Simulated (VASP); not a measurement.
Level of theory: PBEsol GGA, VASP's PBE PAW potentials (set 64) (plane waves; VASP 6.6.1).

VASP input:

File KPOINTS:
```
K-points
0
G
5 7 7
```

POSCAR:
```
SiC
1
    4.2292000000     0.0000000000     0.0000000000
    0.0000000000     2.9904964200     0.0000000000
    0.0000000000     0.0000000000     3.1152943120
Si C
2 2
Direct
  0.0025832103   0.0000000000   0.0000000000
  0.5025832103   0.5000000000   0.5000000000
  0.2474167897   0.0000000000   0.5000000000
  0.7474167897   0.5000000000   0.0000000000
```

INCAR:
```
SYSTEM = SiC
NSW = 30   # most ionic steps
EDIFFG = -0.01
LREAL = F
LCHARG = F
LATTICE_CONSTRAINTS = .FALSE. .FALSE. .TRUE.
NELM = 100   # most electronic steps
ALGO = Normal
EDIFF = 1E-6   # SCF stop (eV)
IBRION = 2
PREC = Accurate
LWAVE = F
GGA = PS   # PBEsol
SIGMA = 0.05   # width (eV)
ISIF = 3   # ions, shape and volume
ISMEAR = 0
LASPH = T
ENCUT = 620
```

POTCAR, in this order: Si C (PBE.64 set). Program: vasp_std.

The resulting files:

**OUTCAR**
```
 ion  position               nearest neighbor table
   1  0.003  0.000  0.000-   4 1.84   4 1.84   3 1.87   3 1.87   2 3.02   2 3.02   2 3.02   2 3.02
                             2 3.02   2 3.02   2 3.02   2 3.02
   2  0.503  0.500  0.500-   3 1.84   3 1.84   4 1.87   4 1.87   1 3.02   1 3.02   1 3.02   1 3.02
                             1 3.02   1 3.02   1 3.02   1 3.02
   3  0.247  0.000  0.500-   2 1.84   2 1.84   1 1.87   1 1.87
   4  0.747  0.500  0.000-   1 1.84   1 1.84   2 1.87   2 1.87
  LATTYP: Found a simple orthorhombic cell.
 ALAT       =     2.9904964200
 B/A-ratio  =     1.0417314969
 C/A-ratio  =     1.4142133633
 Subroutine PRICEL returns following result:
  LATTYP: Found a body centered orthorhombic cell.
 ALAT       =     2.9904964200
 B/A-ratio  =     1.0417314969
 C/A-ratio  =     1.4142133633
 Subroutine GETGRP returns: Found  4 space group operations
The static configuration has the point symmetry C_2v.
The dynamic configuration has the point symmetry C_2v.
 Subroutine INISYM returns: Found  4 space group operations
 Subroutine IBZKPT returns following result:
 Found     48 irreducible k-points:

 Following reciprocal coordinates:
            Coordinates               Weight
  0.000000  0.000000  0.000000      1.000000
  0.200000  0.000000  0.000000      2.000000
  0.400000  0.000000  0.000000      2.000000
  0.000000  0.142857  0.000000      2.000000
  0.200000  0.142857  0.000000      4.000000
  0.400000  0.142857  0.000000      4.000000
  0.000000  0.285714  0.000000      2.000000
  0.200000  0.285714  0.000000      4.000000
  0.400000  0.285714  0.000000      4.000000
  0.000000  0.428571  0.000000      2.000000
  0.200000  0.428571  0.000000      4.000000
  0.400000  0.428571  0.000000      4.000000
  0.000000  0.000000  0.142857      2.000000
  0.200000  0.000000  0.142857      4.000000
  0.400000  0.000000  0.142857      4.000000
...
```

### OSZICAR
```
       N       E                     dE             d eps       ncg     rms          rms(c)
DAV:   1     0.398871975645E+02    0.39887E+02   -0.83431E+03  1160   0.135E+03
DAV:   2    -0.323556664921E+02   -0.72243E+02   -0.66729E+02  1660   0.207E+02
DAV:   3    -0.355486139524E+02   -0.31929E+01   -0.31760E+01  1492   0.428E+01
DAV:   4    -0.355836878418E+02   -0.35074E-01   -0.35052E-01  1424   0.518E+00
DAV:   5    -0.355842502278E+02   -0.56239E-03   -0.56232E-03  1452   0.620E-01    0.131E+01
DAV:   6    -0.318786624518E+02    0.37056E+01   -0.10181E+01  1432   0.206E+01    0.605E+00
DAV:   7    -0.317269040129E+02    0.15176E+00   -0.10492E+00  1472   0.686E+00    0.250E+00
DAV:   8    -0.316988413266E+02    0.28063E-01   -0.62024E-02  1392   0.180E+00    0.520E-01
DAV:   9    -0.316964714268E+02    0.23699E-02   -0.74797E-03  1432   0.627E-01    0.129E-01
DAV:  10    -0.316965544926E+02   -0.83066E-04   -0.45541E-04  1400   0.168E-01    0.549E-02
DAV:  11    -0.316965558944E+02   -0.14018E-05   -0.27167E-05  1460   0.479E-02    0.151E-02
DAV:  12    -0.316965555696E+02    0.32485E-06   -0.35034E-06  1368   0.130E-02
   1 F= -.31696556E+02 E0= -.31696556E+02  d E =-.316966E+02
```

OUTCAR:
```
------------------------ aborting loop because EDIFF is reached ----------------------------------------
  FORCE on cell =-STRESS in cart. coord.  units (eV):
  Direction    XX          YY          ZZ          XY          YZ          ZX
  --------------------------------------------------------------------------------------
  Total        3.6900273      5.1806197      0.0039129      0.0000000      0.0000000      0.0000000
  in kB      150.0512348    210.6646670      0.1591150      0.0000000      0.0000000      0.0000000
  external PRESSURE =     120.2916723 kB  Pullay stress =       0.0000000 kB
  volume of cell :       39.40
      direct lattice vectors                 reciprocal lattice vectors
     4.229200000  0.000000000  0.000000000     0.236451338  0.000000000  0.000000000
     0.000000000  2.990496420  0.000000000     0.000000000  0.334392642  0.000000000
     0.000000000  0.000000000  3.115294312     0.000000000  0.000000000  0.320996959
  FREE ENERGIE OF THE ION-ELECTRON SYSTEM (eV)
  ---------------------------------------------------
  free  energy   TOTEN  =       -31.6965555696 eV

  energy  without entropy=      -31.6965555696  energy(sigma->0) =      -31.69655557

 reached required accuracy - stopping structural energy minimisation
```
(Selected blocks of OUTCAR.)

The compound is SiC in the zinc blende structure. This cell is a film held at an in-plane strain of -3 % and -3 %.
